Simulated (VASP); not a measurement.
The cell holds one CeO2 (fluorite) (111) slab, with vacuum along c, ions free to move until forces fall under 0.03 eV/Å, no reconstruction beyond this cell, dipole correction on. Ionisation potential and electron affinity count from the cell's own band edges, surface states included.

```
CeO2
1.0
    3.86360     0.00000     0.00000
   -1.93180     3.34598     0.00000
    0.00000     0.00000    24.61345
O Ce
6 3
Direct
  0.66667   0.33333   0.34127
  0.33333   0.66667   0.46728
  0.00000   0.00000   0.40486
  0.00000   0.00000   0.59514
  0.66667   0.33333   0.53272
  0.33333   0.66667   0.65873
  0.33333   0.66667   0.37259
  0.00000   0.00000   0.50000
  0.66667   0.33333   0.62741
```

Method: PBE GGA, VASP's PBE PAW potentials (set 64) (plane waves; VASP). Settings: 450 eV cut-off, 6×6×1 Γ-centred mesh, Gaussian smearing of 0.050 eV, potentials O Ce.

Slab and bulk use different k-meshes, so the surface energy is good to a few per cent at best.

Question: Predict its surface energy, ionisation potential, electron affinity.

Answer: 
```yaml
surface_energy: -2.30 J/m²
ionisation_potential: 6.34 eV
electron_affinity: 4.52 eV
```

The cell is a thin slab with vacuum, built from CeO2 (fluorite): (111) face. The run is not spin-polarised, so no magnetic state was tried.
